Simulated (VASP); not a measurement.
Method: LDA (Ceperley-Alder, Perdew-Zunger), VASP's LDA PAW potentials (set 64) (plane waves; VASP).

The input files of a VASP run:

POSCAR:
```
HfS2
1
    1.7437085950    -3.0201915717    -0.0000000000
    1.7437085950     3.0201915717     0.0000000000
   -0.0000000000     0.0000000000     5.3734607119
Hf S
1 2
Direct
  0.0000000000   0.0000000000   0.0000000000
  0.3333330000   0.6666670000   0.2713286644
  0.6666670000   0.3333330000   0.7286713356
```

### KPOINTS
```
Automatic mesh
0
Gamma
7 7 4
0 0 0
```

INCAR:
```
SYSTEM  =  HfS2
PREC  =  Accurate; ENCUT  =  500; LREAL  =  .FALSE.
LASPH  =  .TRUE.
EDIFF  =  1E-6; NELM  =  100; ALGO  =  Normal
LMAXMIX  =  6
ISMEAR  =  0; SIGMA  =  0.05
IBRION  =  2; NSW  =  40; ISIF  =  3
EDIFFG  =  -0.02; PSTRESS  =  50
LWAVE  =  .FALSE.; LCHARG  =  .FALSE.
```

POTCAR, in this order: Hf_pv S (LDA.64 set). Program: vasp_std.

Problem. What will the output report for the number of irreducible k-points (NKPTS), largest plane-wave count, number of space-group operations, FFT grid (NGX, NGY, NGZ)?

Solution. 
The number of irreducible k-points (NKPTS) comes out as 28 and the largest plane-wave count comes out as 1452. The number of space-group operations comes out as 12 and the FFT grid (NGX, NGY, NGZ) is 28 × 28 × 40.

The compound is HfS2 in the 1T layered structure. It was relaxed first under an external pressure of 5 GPa.
